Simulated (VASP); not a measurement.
Calculation: PBE GGA, VASP's PBE PAW potentials (set 64) (plane waves; VASP).

The input files of a VASP run:

**INCAR**
```
SYSTEM = Pd(211) slab
PREC = Normal
ENCUT = 400
EDIFF = 1E-6
NELM = 100
ALGO = Normal
LREAL = .FALSE.
LASPH = .TRUE.
ISMEAR = 1
SIGMA = 0.1
GGA = PE
LMAXMIX = 4
LWAVE = .FALSE.
LCHARG = .FALSE.
NELMIN = 4
LDIPOL = .TRUE.
IDIPOL = 3
DIPOL = 0.5 0.5 0.5
LVHAR = .TRUE.
LORBIT = 11
```

### POSCAR
```
Pd(211) slab
1.0
  6.8296890984   0.0000000000   0.0000000000
  0.0000000000   2.7882083665   0.0000000000
  0.0000000000   0.0000000000  24.8634813797
Pd
12
Cartesian
  4.5873153856   0.6970520916   8.1336872559
  0.0096887308   2.0911562749   8.8277537876
  2.2670417644   0.6970520916   9.5169618261
  4.5363306166   2.0911562749  10.4749425890
  0.0144454167   0.6970520916  11.2303068168
  2.2764365659   2.0911562749  12.0014676049
  4.5532525325   0.6970520916  12.8620137748
  6.8152436817   2.0911562749  13.6331745629
  2.2933584818   0.6970520916  14.3885387907
  4.5626473340   2.0911562749  15.3465195536
  6.8200003676   0.6970520916  16.0357275921
  2.2423737128   2.0911562749  16.7297941238
```

### KPOINTS
```
Automatic mesh
0
Gamma
4 10 1
0 0 0
```

POTCAR, in this order: Pd (PBE.64 set). Program: vasp_std. Read from the step before: WAVECAR.

Output of the run:

### OSZICAR
```
       N       E                     dE             d eps       ncg     rms          rms(c)
DAV:   1    -0.590104157328E+02   -0.59010E+02   -0.21362E-04  3032   0.997E-02    0.948E-02
DAV:   2    -0.590137124295E+02   -0.32967E-02   -0.11129E-02  3032   0.654E-01    0.659E-01
DAV:   3    -0.590103195436E+02    0.33929E-02   -0.87922E-03  3120   0.557E-01    0.761E-02
DAV:   4    -0.590103186401E+02    0.90348E-06   -0.26684E-04  2696   0.102E-01    0.206E-02
DAV:   5    -0.590103236583E+02   -0.50182E-05   -0.37282E-05  2824   0.338E-02    0.192E-02
DAV:   6    -0.590103215275E+02    0.21308E-05   -0.10637E-05  2048   0.199E-02    0.403E-03
DAV:   7    -0.590103216416E+02   -0.11410E-06   -0.88541E-07  1496   0.679E-03
   1 F= -.59010322E+02 E0= -.59009025E+02  d E =-.388934E-02
```

File OUTCAR:
```
------------------------ aborting loop because EDIFF is reached ----------------------------------------
  FORCE on cell =-STRESS in cart. coord.  units (eV):
  Direction    XX          YY          ZZ          XY          YZ          ZX
  --------------------------------------------------------------------------------------
  Total       -4.8406358     -6.3916766     -0.8155134      0.0000000      0.0000000     -0.3968242
  in kB      -16.3804147    -21.6290416     -2.7596473      0.0000000      0.0000000     -1.3428287
  external PRESSURE =     -13.5897012 kB  Pullay stress =       0.0000000 kB
  volume of cell :      473.47
      direct lattice vectors                 reciprocal lattice vectors
     6.829689098  0.000000000  0.000000000     0.146419549  0.000000000  0.000000000
     0.000000000  2.788208367  0.000000000     0.000000000  0.358653253  0.000000000
     0.000000000  0.000000000 24.863481380     0.000000000  0.000000000  0.040219629
 POSITION                                       TOTAL-FORCE (eV/Angst)
 -----------------------------------------------------------------------------------
      4.58732      0.69705      8.13369         0.023863     -0.000000      0.001770
      0.00969      2.09116      8.82775         0.010284     -0.000000      0.007294
      2.26704      0.69705      9.51696         0.012573     -0.000000      0.014882
      4.53633      2.09116     10.47494         0.000442      0.000000      0.003743
      0.01445      0.69705     11.23031         0.021204      0.000000      0.009835
      2.27644      2.09116     12.00147         0.002805      0.000000      0.008331
      4.55325      0.69705     12.86201        -0.002805     -0.000000     -0.008331
      6.81524      2.09116     13.63317        -0.021204     -0.000000     -0.009835
      2.29336      0.69705     14.38854        -0.000442     -0.000000     -0.003743
      4.56265      2.09116     15.34652        -0.012573     -0.000000     -0.014882
      6.82000      0.69705     16.03573        -0.010284     -0.000000     -0.007294
      2.24237      2.09116     16.72979        -0.023863     -0.000000     -0.001770
 -----------------------------------------------------------------------------------
    total drift:                                0.000000     -0.000000      0.000000
  FREE ENERGIE OF THE ION-ELECTRON SYSTEM (eV)
  ---------------------------------------------------
  free  energy   TOTEN  =       -59.0103216416 eV

  energy  without entropy=      -59.0064323010  energy(sigma->0) =      -59.00902519

 total charge

# of ion       s       p       d       tot
------------------------------------------
    1        0.439   0.268   8.537   9.244
    2        0.457   0.340   8.484   9.281
    3        0.460   0.361   8.456   9.277
    4        0.469   0.446   8.451   9.366
    5        0.464   0.434   8.458   9.356
    6        0.466   0.434   8.457   9.358
    7        0.466   0.434   8.457   9.358
    8        0.464   0.434   8.458   9.356
    9        0.469   0.446   8.451   9.366
   10        0.460   0.361   8.456   9.277
   11        0.457   0.340   8.484   9.281
   12        0.439   0.268   8.537   9.244
--------------------------------------------------
tot          5.508   4.566 101.688 111.762
```
(Selected blocks of OUTCAR.)

The run did not end as a converged relaxation.

The cell is a thin slab with vacuum, built from Pd (fcc): (211) face.
